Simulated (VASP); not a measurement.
These are PBE GGA with D3 dispersion (Becke-Johnson damping), VASP's PBE PAW potentials (set 64) (plane waves; VASP) values and carry that method's errors.

VASP ran on this input.

**INCAR**
```
ALGO = Normal
DIPOL = 0.5 0.5 0.5
EDIFF = 1E-6
EFIELD = 0.1
ENCUT = 400
GGA = PE
IDIPOL = 3
ISIF = 2
ISMEAR = 0
ISYM = 0
IVDW = 12
LASPH = .TRUE.
LCHARG = .FALSE.
LDIPOL = .TRUE.
LMAXMIX = 4
LORBIT = 11
LREAL = .FALSE.
LVHAR = .TRUE.
LWAVE = .FALSE.
NELM = 100
PREC = Accurate
SIGMA = 0.05
SYSTEM = PbI2 monolayer
```

### KPOINTS
```
Automatic mesh
0
Gamma
12 12 1
```

POSCAR:
```
PbI2 monolayer
19.8807940
  0.2285608831   0.0000000000   0.0000000000
 -0.1142804415   0.1979395392   0.0000000000
  0.0000000000   0.0000000000   1.0000000155
I Pb
2 1
Direct
  0.6666670000   0.3333330000   0.4041712097
  0.3333330000   0.6666670000   0.5958287903
  0.0000000000   0.0000000000   0.5000000000
```

File KPOINTS_OPT:
```
k-points along high-symmetry lines
15
Line-mode
Reciprocal
  0.000000   0.000000   0.000000 ! GAMMA
  0.500000   0.000000   0.000000 ! M

  0.500000   0.000000   0.000000 ! M
  0.333333   0.333333   0.000000 ! K

  0.333333   0.333333   0.000000 ! K
  0.000000   0.000000   0.000000 ! GAMMA
```

POTCAR, in this order: I Pb_d (PBE.64 set). Program: vasp_std.

The resulting files:

OSZICAR:
```
       N       E                     dE             d eps       ncg     rms          rms(c)
DAV:   1     0.215807826433E+03    0.21581E+03   -0.92143E+03  3032   0.940E+02
DAV:   2     0.144269282660E+02   -0.20138E+03   -0.19842E+03  3684   0.271E+02
DAV:   3    -0.790551988602E+01   -0.22332E+02   -0.22268E+02  3196   0.101E+02
DAV:   4    -0.879966806321E+01   -0.89415E+00   -0.89335E+00  3906   0.293E+01
DAV:   5    -0.880815379162E+01   -0.84857E-02   -0.84853E-02  3708   0.218E+00    0.337E+00
DAV:   6    -0.859820475711E+01    0.20995E+00   -0.53428E-01  3338   0.522E+00    0.223E+00
DAV:   7    -0.859779770254E+01    0.40705E-03   -0.29923E-01  3070   0.278E+00    0.976E-01
DAV:   8    -0.859632499733E+01    0.14727E-02   -0.31123E-02  2828   0.151E+00    0.508E-01
DAV:   9    -0.859660139617E+01   -0.27640E-03   -0.37030E-03  2992   0.344E-01    0.194E-01
DAV:  10    -0.859684431547E+01   -0.24292E-03   -0.13292E-03  2950   0.305E-01    0.510E-02
DAV:  11    -0.859687897220E+01   -0.34657E-04   -0.11329E-04  2994   0.814E-02    0.488E-02
DAV:  12    -0.859697863108E+01   -0.99659E-04   -0.34574E-05  3228   0.412E-02    0.164E-02
DAV:  13    -0.859704085238E+01   -0.62221E-04   -0.13831E-05  2994   0.212E-02    0.213E-02
DAV:  14    -0.859705393142E+01   -0.13079E-04   -0.26046E-06  2780   0.992E-03    0.804E-03
DAV:  15    -0.859706873183E+01   -0.14800E-04   -0.41568E-07  2324   0.379E-03    0.662E-03
DAV:  16    -0.859712681576E+01   -0.58084E-04   -0.92147E-06  2186   0.141E-02    0.717E-03
DAV:  17    -0.859713173855E+01   -0.49228E-05   -0.24317E-07  2882   0.294E-03    0.507E-03
DAV:  18    -0.859714433338E+01   -0.12595E-04   -0.56634E-07  2152   0.452E-03    0.201E-03
DAV:  19    -0.859715330993E+01   -0.89765E-05   -0.46460E-07  2676   0.243E-03    0.296E-03
DAV:  20    -0.859715712478E+01   -0.38149E-05   -0.11657E-07  2582   0.249E-03    0.137E-03
DAV:  21    -0.859715969799E+01   -0.25732E-05   -0.10109E-07  2564   0.130E-03    0.117E-03
DAV:  22    -0.859716004382E+01   -0.34583E-06   -0.87442E-09  1762   0.608E-04
   1 F= -.92507766E+01 E0= -.92507766E+01  d E =-.612959E-13
       N       E                     dE             ncg
```

### OUTCAR
```
------------------------ aborting loop because EDIFF is reached ----------------------------------------
 Edisp (eV)   -0.65362
  FORCE on cell =-STRESS in cart. coord.  units (eV):
  Direction    XX          YY          ZZ          XY          YZ          ZX
  --------------------------------------------------------------------------------------
  Total       0.03744     0.03741     0.01589    -0.00002    -0.00001     0.00002
  in kB       0.16873     0.16861     0.07163    -0.00010    -0.00006     0.00010
  external pressure =        0.14 kB  Pullay stress =        0.00 kB
  volume of cell :      355.50
      direct lattice vectors                 reciprocal lattice vectors
     4.543971833  0.000000000  0.000000000     0.220071787  0.127058500  0.000000000
    -2.271985916  3.935195204  0.000000000     0.000000000  0.254117000  0.000000000
     0.000000000  0.000000000 19.880794308     0.000000000  0.000000000  0.050299801
  FREE ENERGIE OF THE ION-ELECTRON SYSTEM (eV)
  ---------------------------------------------------
  free  energy   TOTEN  =        -9.2507766017 eV

  energy  without entropy=       -9.2507766017  energy(sigma->0) =       -9.25077660

 total charge

# of ion       s       p       d       tot
------------------------------------------
    1        1.513   2.767   0.010   4.290
    2        1.512   2.771   0.010   4.293
    3        1.500   0.482   9.837  11.818
--------------------------------------------------
tot          4.525   6.019   9.857  20.401
```
(Selected blocks of OUTCAR.)

**OUTCAR**
```
 val. band max:       -3.2499516947   @ k =  -0.1667   0.1667   0.0000

 cond. band min:      -0.6430935509   @ k =   0.0000   0.0000   0.0000


 Fermi energy:        -3.0019331423

 k-point     1 :       0.0000    0.0000    0.0000
  band No.  band energies     occupation
      1     -19.1731      2.00000
      2     -19.1731      2.00000
      3     -19.1558      2.00000
      4     -19.1512      2.00000
      5     -19.1512      2.00000
      6     -15.0502      2.00000
      7     -14.5467      2.00000
      8      -9.8755      2.00000
      9      -4.3839      2.00000
     10      -3.9911      2.00000
     11      -3.9911      2.00000
     12      -3.7541      2.00000
     13      -3.7541      2.00000
     14      -3.5973      2.00000
     15      -0.6431      0.00000
     16       0.2781      0.00000
     17       0.2781      0.00000
     18       2.3119      0.00000

 k-point     2 :       0.0833    0.0000    0.0000
  band No.  band energies     occupation
      1     -19.1751      2.00000
      2     -19.1719      2.00000
      3     -19.1550      2.00000
      4     -19.1521      2.00000
      5     -19.1511      2.00000
      6     -15.0202      2.00000
      7     -14.5288      2.00000
      8      -9.8996      2.00000
      9      -4.3776      2.00000
     10      -4.3343      2.00000
     11      -4.0865      2.00000
     12      -3.9342      2.00000
     13      -3.7387      2.00000
     14      -3.3761      2.00000
     15      -0.4261      0.00000
     16       0.2155      0.00000
     17       0.3431      0.00000
     18       2.4182      0.00000

 k-point     3 :       0.0000    0.0833    0.0000
  band No.  band energies     occupation
      1     -19.1751      2.00000
      2     -19.1719      2.00000
      3     -19.1550      2.00000
      4     -19.1521      2.00000
      5     -19.1511      2.00000
      6     -15.0202      2.00000
      7     -14.5288      2.00000
      8      -9.8996      2.00000
      9      -4.3776      2.00000
...
```

The cell holds a wide vacuum, so values per volume refer to the whole cell. The sign of EFIELD follows VASP, where electrons move along the field's direction. Unless said otherwise, spin-orbit coupling is left out, though it shifts the bands of the heavy elements here.

The cell is a sheet with vacuum, built from a generated structure.
